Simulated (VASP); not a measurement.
Computed with RPBE GGA, VASP's PBE PAW potentials (set 64) (plane waves; VASP).

The input files of a VASP run:

POSCAR:
```
Be2C
1
    0.0000000000     2.1822017298     2.1822017298
    2.1822017298     0.0000000000     2.1822017298
    2.1822017298     2.1822017298    -0.0000000000
Be C
2 1
Direct
  0.2500000000   0.2500000000   0.2500000000
  0.7500000000   0.7500000000   0.7500000000
  1.0000000000   1.0000000000   0.0000000000
```

INCAR:
```
! general
SYSTEM = Be2C
PREC   = Accurate
ENCUT  = 520
LREAL  = .False.
LASPH  = .True.

! electronic loop
EDIFF  = 1E-6
NELM   = 100
ALGO   = Normal

! smearing
ISMEAR = 0
SIGMA  = 0.05

! functional
GGA    = RP

! ions
IBRION = 2
NSW    = 60
ISIF   = 3
EDIFFG = -0.02

! output
LWAVE  = .False.
LCHARG = .False.
```

File KPOINTS:
```
Automatic mesh
0
Gamma
8 8 8
0 0 0
```

POTCAR, in this order: Be C (PBE.64 set). Program: vasp_std.

What VASP printed:

**OUTCAR**
```
 ion  position               nearest neighbor table
   1  0.250  0.250  0.250-   3 1.89   3 1.89   3 1.89   3 1.89   2 2.18   2 2.18   2 2.18   2 2.18
                             2 2.18   2 2.18
   2  0.750  0.750  0.750-   3 1.89   3 1.89   3 1.89   3 1.89   1 2.18   1 2.18   1 2.18   1 2.18
                             1 2.18   1 2.18
   3  0.000  0.000  0.000-   2 1.89   2 1.89   2 1.89   1 1.89   2 1.89   1 1.89   1 1.89   1 1.89
  LATTYP: Found a face centered cubic cell.
 ALAT       =     4.3644034596
 Subroutine PRICEL returns:
 Original cell was already a primitive cell.
 Subroutine GETGRP returns: Found 48 space group operations
The static configuration has the point symmetry O_h .
The dynamic configuration has the point symmetry O_h .
 Subroutine INISYM returns: Found 48 space group operations
 Subroutine IBZKPT returns following result:
 Found     29 irreducible k-points:

 Following reciprocal coordinates:
            Coordinates               Weight
  0.000000  0.000000  0.000000      1.000000
  0.125000  0.000000  0.000000      8.000000
  0.250000  0.000000  0.000000      8.000000
  0.375000  0.000000  0.000000      8.000000
  0.500000  0.000000  0.000000      4.000000
  0.125000  0.125000  0.000000      6.000000
  0.250000  0.125000  0.000000     24.000000
  0.375000  0.125000  0.000000     24.000000
  0.500000  0.125000  0.000000     24.000000
 -0.375000  0.125000  0.000000     24.000000
 -0.250000  0.125000  0.000000     24.000000
 -0.125000  0.125000  0.000000     12.000000
  0.250000  0.250000  0.000000      6.000000
  0.375000  0.250000  0.000000     24.000000
  0.500000  0.250000  0.000000     24.000000
 -0.375000  0.250000  0.000000     24.000000
 -0.250000  0.250000  0.000000     12.000000
  0.375000  0.375000  0.000000      6.000000
  0.500000  0.375000  0.000000     24.000000
 -0.375000  0.375000  0.000000     12.000000
  0.500000  0.500000  0.000000      3.000000
...
```

File OSZICAR:
```
       N       E                     dE             d eps       ncg     rms          rms(c)
DAV:   1     0.511836386646E+01    0.51184E+01   -0.41609E+03   464   0.910E+02
DAV:   2    -0.170600403626E+02   -0.22178E+02   -0.19570E+02   752   0.122E+02
DAV:   3    -0.174856862861E+02   -0.42565E+00   -0.41594E+00   616   0.169E+01
DAV:   4    -0.174867132033E+02   -0.10269E-02   -0.10269E-02   704   0.879E-01
DAV:   5    -0.174867142763E+02   -0.10729E-05   -0.10729E-05   616   0.163E-02    0.528E+00
DAV:   6    -0.165004876299E+02    0.98623E+00   -0.39393E+00   504   0.110E+01    0.220E+00
DAV:   7    -0.164548033732E+02    0.45684E-01   -0.15418E-01   648   0.320E+00    0.128E+00
DAV:   8    -0.164513504532E+02    0.34529E-02   -0.92531E-03   464   0.155E+00    0.163E-01
DAV:   9    -0.164514131376E+02   -0.62684E-04   -0.45927E-05   768   0.677E-02    0.135E-01
DAV:  10    -0.164515196930E+02   -0.10656E-03   -0.24462E-04   512   0.131E-01    0.193E-02
DAV:  11    -0.164515125371E+02    0.71559E-05   -0.48297E-05   568   0.406E-02    0.326E-03
DAV:  12    -0.164515128891E+02   -0.35198E-06   -0.13810E-06   480   0.126E-02
   1 F= -.16451513E+02 E0= -.16451513E+02  d E =-.164515E+02
       N       E                     dE             d eps       ncg     rms          rms(c)
DAV:   1    -0.164516976327E+02   -0.18510E-03   -0.28555E-03   560   0.498E-01    0.575E-02
DAV:   2    -0.164516091088E+02    0.88524E-04   -0.36790E-04   480   0.122E-01    0.156E-02
DAV:   3    -0.164516077039E+02    0.14049E-05   -0.25526E-05   608   0.390E-02    0.469E-03
DAV:   4    -0.164516088530E+02   -0.11491E-05   -0.72234E-07   256   0.706E-03    0.120E-03
DAV:   5    -0.164516091139E+02   -0.26086E-06   -0.11214E-07   232   0.278E-03
   2 F= -.16451609E+02 E0= -.16451609E+02  d E =-.962248E-04
```

OUTCAR:
```
------------------------ aborting loop because EDIFF is reached ----------------------------------------
  FORCE on cell =-STRESS in cart. coord.  units (eV):
  Direction    XX          YY          ZZ          XY          YZ          ZX
  --------------------------------------------------------------------------------------
  Total        0.0139283      0.0139283      0.0139283     -0.0000000     -0.0000000      0.0000000
  in kB        1.0772883      1.0772883      1.0772883     -0.0000000     -0.0000000      0.0000000
  external PRESSURE =       1.0772883 kB  Pullay stress =       0.0000000 kB
  volume of cell :       20.71
      direct lattice vectors                 reciprocal lattice vectors
     0.000000000  2.179793690  2.179793690    -0.229379506  0.229379506  0.229379506
     2.179793690  0.000000000  2.179793690     0.229379506 -0.229379506  0.229379506
     2.179793690  2.179793690  0.000000000     0.229379506  0.229379506 -0.229379506
  FREE ENERGIE OF THE ION-ELECTRON SYSTEM (eV)
  ---------------------------------------------------
  free  energy   TOTEN  =       -16.4516091139 eV

  energy  without entropy=      -16.4516091139  energy(sigma->0) =      -16.45160911

 reached required accuracy - stopping structural energy minimisation
```
(Selected blocks of OUTCAR.)

CONTCAR:
```
Be2C
   1.00000000000000
     0.0000000000000000    2.1797936899441690    2.1797936899441690
     2.1797936899441690    0.0000000000000000    2.1797936899441690
     2.1797936899441690    2.1797936899441690    0.0000000000000000
  Be              C
     2     1
Direct
     0.2500000000000000    0.2500000000000000    0.2500000000000000
     0.7500000000000000    0.7500000000000000    0.7500000000000000
     1.0000000000000000    1.0000000000000000    1.0000000000000000
```

The compound is Be2C in the antifluorite structure. This run relaxes it. Symmetry was kept, so distortions that lower it aren't found. The start is the result of an earlier pass.
